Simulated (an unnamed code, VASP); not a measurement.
# Ge3H: VASP beside the unnamed code

Wanted: the spread between two codes on one cell, functional and k mesh. The cell is taken from a series of runs on this material, whose earlier steps may have relaxed, scaled, displaced or heated it; both programs get it as it stands.

Program: the unnamed code. Level of theory: plane waves, with VASP 6.6.1 beside it; PBEsol, spin-orbit coupling. Results are calculated unless marked as measured.

### Step 1. The starting structure

The cell holds 16 atoms: 12 Ge and 4 H. Its edges and angles: a = 4.001 Å, b = 4.001 Å, c = 57.900 Å, α = 90.0°, β = 90.0°, γ = 90.0°. It derives from Ge. Vacuum lies along c.

### Step 2. The unnamed code: single point, PBEsol, spin-orbit coupling

The unnamed code runs on its PAW fully relativistic soft_1 files.

With cell and atoms fixed, the geometry can't cause a difference; cores, projectors, grids and the points listed under the comparison can.

input.yaml reads:

```yaml
crystal:
  lattice:
    - [4.000810168, 0.0, 0.0]
    - [0.0, 4.000810168, 0.0]
    - [0.0, 0.0, 57.9]
  atoms:
    - { symbol: Ge, position: [0.0, 0.0, 0.366173649] }
    - { symbol: Ge, position: [1.0, 0.5, 0.3900647098] }
    - { symbol: Ge, position: [0.5, 0.5, 0.4144551672] }
    - { symbol: Ge, position: [0.5, 1.0, 0.4388543151] }
    - { symbol: Ge, position: [0.0, 0.0, 0.4633043648] }
    - { symbol: Ge, position: [1.0, 0.5, 0.4877660113] }
    - { symbol: Ge, position: [0.5, 0.5, 0.5122339887] }
    - { symbol: Ge, position: [0.5, 1.0, 0.5366956352] }
    - { symbol: Ge, position: [0.0, 0.0, 0.5611456849] }
    - { symbol: Ge, position: [1.0, 0.5, 0.5855448328] }
    - { symbol: Ge, position: [0.5, 0.5, 0.6099352902] }
    - { symbol: Ge, position: [0.5, 1.0, 0.633826351] }
    - { symbol: H, position: [0.3048298095, 1.0, 0.3500164872] }
    - { symbol: H, position: [0.6951701905, 1.0, 0.3500164872] }
    - { symbol: H, position: [0.1951701905, 1.0, 0.6499835128] }
    - { symbol: H, position: [0.8048298095, 0.0, 0.6499835128] }
  periodic: [true, true, false]
kpoints:
  mp_grid: { grid: [6, 6, 1] }
  band_path:
    path: [[0.0, 0.0, 0.0], [0.5, 0.0, 0.0], [0.5, 0.5, 0.0], [0.0, 0.5, 0.0]]
    npoints: 1
hamiltonian:
  xc: pbesol
  pseudopotentials: { kind: paw_fr, paw: { folder: soft_1 }, xc_functional: pbe }
scf:
  occupations: { method: fermi_dirac, width: 0.02 }
  n_extra_bands: 18
magnetization:
  noncollinear: true
  spin_orbit: true
output:
  eigenvalues: true
```

Run with:

```bash
dft run input.yaml --threads 3 --pin off --max-ram 92160MiB --backend cuda --events-out ev --progress --plain --runs-dir out --devices 1 --max-vram 13GiB
```

Numbers of over 12 decimals in the logs are rounded to 6 here.

The program printed:

```text
scf.n_extra_bands = 18 over 172 filled bands (N_el = 172.0): the run solves 190 bands
GPUs: using 1 of 1 available (devices: 1).
Engine: dft, x86_64-unknown-linux-gnu
Pseudopotentials: kind: paw_fr
Pseudopotential: Ge, paw, valence charge 14, recommended cutoff 420 eV (normal), soft_1/Ge.paw
Pseudopotential: H, paw, valence charge 1, recommended cutoff 420 eV (normal), soft_1/H.paw
Functional definition: PBEsol
  exchange = pbesol_x
  correlation = pbesol_c
non-collinear run that drives no moment, with spin-orbit: no starting moment large enough to seed its density (crystal.atoms[].spin), no starting occupations that ask for one, no magnetisation constraint and no magnetic field, so the semilocal B_xc is pinned to zero
device memory: the entry about to start is reckoned to put 12.7 GiB on a device that reports 52.6 GiB free (of which the cap on the GPU budget leaves the run 13.0 GiB)
GPU FFT provider: cuFFT
GPU libraries: cuBLAS 13.8.2, cuFFT 12.4.0, cuSOLVER 12.3.4
Crystal: 16 atoms, lattice volume = 926.775 Å³
Basis set: ecut = 420 eV, 18137 PW (Γ)
Bands: 190, of which v1, the nominal top of the filled ones, is band 172 counted from 1 (171 counted from 0)
Symmetry: 8 space group operations + 8 with time reversal
Magnetic group: BNS 51.290 (UNI 388), of the structure as read, at distance tolerance 9.7e-5 Å
k-points: 16 of 36
Projection manifold: j_resolved (fully-relativistic pseudo-atomic orbitals)
Non-local potential: Ge, projectors of the file, resolved by j, l = 0: 2, l = 1: 4, l = 2: 6, l = 3: 2
Non-local potential: H, projectors of the file, resolved by j, l = 0: 2, l = 1: 2
PAW form: soft (Blöchl's): semilocal exchange-correlation on the pseudo side does not see the compensation charge
PAW frozen core: Ge, regenerated for the run's functional, and the local potential with it (the file was generated under x = pbe(κ = 0.804, μ = 0.219515), c = pbe(β = 0.066725))
PAW one-centre angular grid: Ge, 590 points (default); XC on 64 Gauss nodes
PAW one-centre angular grid: H, 110 points (default); XC on 64 Gauss nodes
Initial density: superposition of atomic densities (neutral atoms: chi_scale 0, normalization atom)
Initial wavefunctions: pseudopotential atomic-orbital guess
GPU buffer pool allocated for 291600 grid points (all kernels)
GPU transforms: local potential and band sums: pruned to the plane-wave sphere, on 27×27×400
Functional: x = pbesol(κ = 0.804, μ = 0.123457), c = pbesol(β = 0.046)
iter 1 solved again at ethr=3.06e-3 eV; its pass at ethr=3.10e-3 eV (dr2=5.27e0 eV) is discarded
SCF iter   1: F=—  HF=-51105.674845 eV  |F-HF|=—  |Δ(HF+E_count)|=         —  Δρ=2.59e-2  dr2=5.24e0  dr2_m=0.00e0 (ungated)  ethr=3.06e-3  |M|=0.00e0 ∫|m|=0.00e0 μB  |m|>n=0.0e0 m-floor=0.0e0 τ_xc=0.0e0  β_m=0.30  ⟨swp⟩=1.8  Hψ=10525  notcnv=0
preconditioner: auto → Resta (q_TF=auto, 2.061 Å⁻¹)  ε∞=1.6  [insulator: Δε(μ)=0.553 eV  Ē_g=21.001 eV  σ=0.020 eV  W_gap=1.00  n_scr=136 (ndim 8)  ℏωp=16.0 eV  f_vac=0.659  D(μ)=0.00/eV (n_scr^D=0)  ε∞_Penn≈1.6  vacuum switching on, ρ_ref=3.2e-2 e/Å³]
spin=Noncollinear: Resta preconditioning applied to the charge; magnetization (m_x, m_y, m_z) channels mix plain (no charge-response kernel on spin).
SCF iter   2: F=—  HF=-51104.952429 eV  |F-HF|=—  |Δ(HF+E_count)|=   7.22e-1  Δρ=1.76e-2  dr2=2.47e0  dr2_m=0.00e0 (ungated)  ethr=3.05e-3  |M|=0.00e0 ∫|m|=0.00e0 μB  |m|>n=0.0e0 m-floor=0.0e0 τ_xc=0.0e0  β_m=0.59  ⟨swp⟩=4.7  Hψ=1964  notcnv=0
SCF iter   3: F=—  HF=-51105.447294 eV  |F-HF|=—  |Δ(HF+E_count)|=   4.95e-1  Δρ=6.60e-3  dr2=1.30e1  dr2_m=0.00e0 (ungated)  ethr=1.44e-3  |M|=0.00e0 ∫|m|=0.00e0 μB  |m|>n=0.0e0 m-floor=0.0e0 τ_xc=0.0e0  β_m=0.38  ⟨swp⟩=6.0  Hψ=2345  notcnv=0  defer=180  recentre
SCF iter   4: F=—  HF=-51104.403624 eV  |F-HF|=—  |Δ(HF+E_count)|=    1.04e0  Δρ=2.01e-3  dr2=1.47e-1  dr2_m=0.00e0 (ungated)  ethr=1.44e-3  |M|=0.00e0 ∫|m|=0.00e0 μB  |m|>n=0.0e0 m-floor=0.0e0 τ_xc=0.0e0  β_m=0.36  ⟨swp⟩=5.2  Hψ=2135  notcnv=0  defer=138
SCF iter   5: F=—  HF=-51104.389475 eV  |F-HF|=—  |Δ(HF+E_count)|=   1.41e-2  Δρ=1.31e-3  dr2=1.08e-2  dr2_m=0.00e0 (ungated)  ethr=8.53e-5  |M|=0.00e0 ∫|m|=0.00e0 μB  |m|>n=0.0e0 m-floor=0.0e0 τ_xc=0.0e0  β_m=0.47  ⟨swp⟩=4.5  Hψ=2218  notcnv=0  defer=158
SCF iter   6: F=—  HF=-51104.391078 eV  |F-HF|=—  |Δ(HF+E_count)|=   1.60e-3  Δρ=4.03e-4  dr2=2.53e-3  dr2_m=0.00e0 (ungated)  ethr=6.27e-6  |M|=0.00e0 ∫|m|=0.00e0 μB  |m|>n=0.0e0 m-floor=0.0e0 τ_xc=0.0e0  β_m=0.53  ⟨swp⟩=3.2  Hψ=2035  notcnv=0  defer=158
SCF iter   7: F=—  HF=-51104.391418 eV  |F-HF|=—  |Δ(HF+E_count)|=   3.40e-4  Δρ=9.40e-5  dr2=1.84e-4  dr2_m=0.00e0 (ungated)  ethr=1.47e-6  |M|=0.00e0 ∫|m|=0.00e0 μB  |m|>n=0.0e0 m-floor=0.0e0 τ_xc=0.0e0  β_m=0.54  ⟨swp⟩=2.6  Hψ=1827  notcnv=0  defer=158
[...]
E sigma→0 (E₀):  -51104.391405 eV
Entropy (-TS):   -0.000000 eV (-0.000 meV/atom)
Fermi energy:    -4.016186 eV
--- Per-component energies (eV) ---
  E_band       = -3961.208783
  E_kinetic    = 1168.104383
  E_local      = -1480809.700004  (includes V_loc(G=0)·N_el)
  E_nonlocal   = 2642.213501
  E_hartree    = 738688.907289
  E_xc         = -886.935560
  E_vxc        = -826.023382  (∫ρ·V_xc dr)
  E_paw        = -23679.434800  (= ΣΔE_a)
  E_vpaw       = -3513.678009  (= ΣTr[D̂ρ^β])
  E_aug_tail   = -0.003474  (compensation charges beyond the density's cutoff)
  E_ewald      = 711761.405452
  E_core_change = 11.051809  (= ΣΔE_core)
  E_smearing   = -0.000000  (= −TS)
  E_closure    = -0.000000  (closes the sum)
  Σ components = -51104.391405   (vs F -51104.391405, Δ=0.00e0)
--- Band table (eV; the first three rows and the last of 16) ---
  k-point 0: bands = [... 168 lower, -4.4659, -4.4659, -4.3071, -4.3071, -3.7232, -3.7232, -3.5247, -3.5247, ... 14 higher]
  k-point 1: bands = [... 168 lower, -4.9284, -4.9284, -4.4898, -4.4898, -3.1656, -3.1656, -3.0431, -3.0431, ... 14 higher]
  k-point 2: bands = [... 168 lower, -5.1782, -5.1782, -4.9104, -4.9104, -3.4498, -3.4498, -3.4223, -3.4223, ... 14 higher]
  k-point 15: bands = [... 168 lower, -7.2792, -7.2792, -7.2792, -7.2792, -3.1477, -3.1477, -3.1477, -3.1477, ... 14 higher]
  ° read free of the cell's end (the report's vacuum.weakly_bound_levels)
```

Elapsed: 18 s, on 1 × NVIDIA H100 80GB HBM3 (shared by up to 6 runs) with 3 threads of AMD EPYC 7R13 (Zen 3), shared host; peak memory 1.5 GiB.

[end of part 1 of 2]

[Lines on the potential files, build, host, timing and source positions are cut from VASP's logs without a mark.]

[Logs are printed without paths, hosts, clocks, repeated set-up lines and the standing remarks that a program may print on its own settings, such as how far it seeks lower states.]

[Hosts, paths, dates, database ids (printed as entryN), source tags and the programs' standing remarks are cut or masked in the printed files.]

[VASP runs that did not converge can be left out without a line of their own.]
